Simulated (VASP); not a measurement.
Level of theory: PBEsol GGA, VASP's PBE PAW potentials (set 64) (plane waves; VASP).

VASP input:

File POSCAR:
```
GaAs
1
   -0.0000000000     2.8284858617     2.8284858617
    2.8284858617     0.0000000000     2.8284858617
    2.8284858617     2.8284858617    -0.0000000000
Ga As
1 1
Direct
  0.0000000000   0.0000000000   0.0000000000
  0.2455806744   0.2544193256   0.2544193256
```

INCAR:
```
SYSTEM=GaAs
PREC=Accurate; ENCUT=480; LREAL=.False.
LASPH=.True.
EDIFF=1E-7; NELM=100; ALGO=Normal
LMAXMIX=4
ISMEAR=0; SIGMA=0.05
GGA=PS
ISIF=2
LWAVE=.False.; LCHARG=.False.
```

KPOINTS:
```
Automatic
0
Gamma
8 8 8
```

POTCAR, in this order: Ga_d As (PBE.64 set). Program: vasp_std.

The resulting files:

### OSZICAR
```
       N       E                     dE             d eps       ncg     rms          rms(c)
DAV:   1     0.760612650975E+02    0.76061E+02   -0.89087E+03  2518   0.182E+03
DAV:   2    -0.341743213882E+01   -0.79479E+02   -0.76795E+02  2695   0.307E+02
DAV:   3    -0.918672231346E+01   -0.57693E+01   -0.57395E+01  3135   0.720E+01
DAV:   4    -0.928270760022E+01   -0.95985E-01   -0.95939E-01  2876   0.103E+01
DAV:   5    -0.928438507790E+01   -0.16775E-02   -0.16774E-02  3076   0.113E+00    0.294E+00
DAV:   6    -0.911824017716E+01    0.16614E+00   -0.27760E-01  3843   0.113E+01    0.174E+00
DAV:   7    -0.908593214220E+01    0.32308E-01   -0.69853E-02  3638   0.248E+00    0.536E-01
DAV:   8    -0.908404995886E+01    0.18822E-02   -0.96816E-03  2955   0.138E+00    0.100E-01
DAV:   9    -0.908421770136E+01   -0.16774E-03   -0.78414E-04  3033   0.396E-01    0.450E-02
DAV:  10    -0.908424544635E+01   -0.27745E-04   -0.55986E-05  3409   0.830E-02    0.241E-02
DAV:  11    -0.908426630835E+01   -0.20862E-04   -0.26479E-05  2760   0.582E-02    0.221E-03
DAV:  12    -0.908426635914E+01   -0.50786E-07   -0.88890E-07  2917   0.159E-02
   1 F= -.90842664E+01 E0= -.90842664E+01  d E =-.156542E-09
```

### OUTCAR
```
------------------------ aborting loop because EDIFF is reached ----------------------------------------
  FORCE on cell =-STRESS in cart. coord.  units (eV):
  Direction    XX          YY          ZZ          XY          YZ          ZX
  --------------------------------------------------------------------------------------
  Total        0.0502717      0.0566918      0.0566918      0.0000000     -0.1818518      0.0000000
  in kB        1.7796798      2.0069606      2.0069606      0.0000000     -6.4377806      0.0000000
  external PRESSURE =       1.9312004 kB  Pullay stress =       0.0000000 kB
  volume of cell :       45.26
      direct lattice vectors                 reciprocal lattice vectors
     0.000000000  2.828485862  2.828485862    -0.176773024  0.176773024  0.176773024
     2.828485862  0.000000000  2.828485862     0.176773024 -0.176773024  0.176773024
     2.828485862  2.828485862  0.000000000     0.176773024  0.176773024 -0.176773024
 POSITION                                       TOTAL-FORCE (eV/Angst)
 -----------------------------------------------------------------------------------
      0.00000      0.00000      0.00000         0.231174     -0.000000     -0.000000
      1.43924      1.41424      1.41424        -0.231174      0.000000      0.000000
 -----------------------------------------------------------------------------------
    total drift:                                0.000009     -0.000000      0.000000
  FREE ENERGIE OF THE ION-ELECTRON SYSTEM (eV)
  ---------------------------------------------------
  free  energy   TOTEN  =        -9.0842663591 eV

  energy  without entropy=       -9.0842663590  energy(sigma->0) =       -9.08426636
```
(Selected blocks of OUTCAR.)

The compound is GaAs in the zinc blende structure. This cell was strained or had an atom moved on purpose.
